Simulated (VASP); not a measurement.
Calculation: r2SCAN meta-GGA with D3 dispersion (Becke-Johnson damping), VASP's PBE PAW potentials (set 64) (plane waves; VASP).

A VASP calculation is set up with these files.

File KPOINTS:
```
Automatic
0
gamma
  8 8 5
0 0 0
```

**INCAR**
```
SYSTEM = NbSi2
PREC = Accurate
ENCUT = 300
EDIFF = 1E-6
NELM = 100
ALGO = Normal
LREAL = .FALSE.
LASPH = .TRUE.
ISMEAR = 0
SIGMA = 0.1
METAGGA = R2SCAN
LMIXTAU = .TRUE.
LMAXMIX = 4
LWAVE = .FALSE.
LCHARG = .FALSE.
ISIF = 2
IVDW = 12
```

**POSCAR**
```
NbSi2
1.0
  4.8432180000   0.0000000000   0.0000000000
 -2.4216090000   4.1943500000   0.0000000000
  0.0000000000   0.0000000000   6.6370750000
Nb Si
3 6
Cartesian
 -1.2108045000   2.0971750000   1.1061813790
  2.4216090000   0.0000000000   3.3185375000
  1.2108045000   2.0971750000   5.5308936210
  2.4216090000   2.8676351515   3.3185375000
 -1.2726402858   3.5309925758   5.5308936210
  1.1489687142   0.6633574242   1.1061813790
  0.0000000000   1.3267148485   3.3185375000
  3.6942492858   0.6633574242   5.5308936210
  1.2726402858   3.5309925758   1.1061813790
```

POTCAR, in this order: Nb_sv Si (PBE.64 set). Program: vasp_std.

Output

**stdout**
```
 POSCAR found type information on POSCAR NbSi
 POSCAR found :  2 types and       9 ions
 Reading from existing POTCAR
 Reading from existing POTCAR

 -----------------------------------------------------------------------------
|                                                                             |
|               ----> ADVICE to this user running VASP <----                  |
|                                                                             |
|     You enforced a specific xc type in the INCAR file but a different       |
|     type was found in the POTCAR file.                                      |
|     I HOPE YOU KNOW WHAT YOU ARE DOING!                                     |
|                                                                             |
 -----------------------------------------------------------------------------

 -----------------------------------------------------------------------------
|                                                                             |
|     EEEEEEE  RRRRRR   RRRRRR   OOOOOOO  RRRRRR      ###     ###     ###     |
|     E        R     R  R     R  O     O  R     R     ###     ###     ###     |
|     E        R     R  R     R  O     O  R     R     ###     ###     ###     |
|     EEEEE    RRRRRR   RRRRRR   O     O  RRRRRR       #       #       #      |
|     E        R   R    R   R    O     O  R   R                               |
|     E        R    R   R    R   O     O  R    R      ###     ###     ###     |
|     EEEEEEE  R     R  R     R  OOOOOOO  R     R     ###     ###     ###     |
|                                                                             |
|     Unsupported xc functional, please specify VDW_S6, VDW_S8, VDW_A1        |
|     and VDW_A2 in the INCAR file.                                           |
|                                                                             |
|       ---->  I REFUSE TO CONTINUE WITH THIS SICK JOB ... BYE!!! <----       |
|                                                                             |
 -----------------------------------------------------------------------------
```

VASP stops with an error: Unsupported xc functional, please specify VDW_S6, VDW_S8, VDW_A1 and VDW_A2 in the INCAR file. ----> I REFUSE TO CONTINUE WITH THIS SICK JOB ... BYE!!! <----

The structure comes from a computed database's NbSi2 entry (space group P6_222). The cell was not relaxed at this level. The run is one of a series of settings (GGA removed, IVDW = 12, LMIXTAU = .TRUE., METAGGA = R2SCAN against the base run), some of them coarse on purpose.
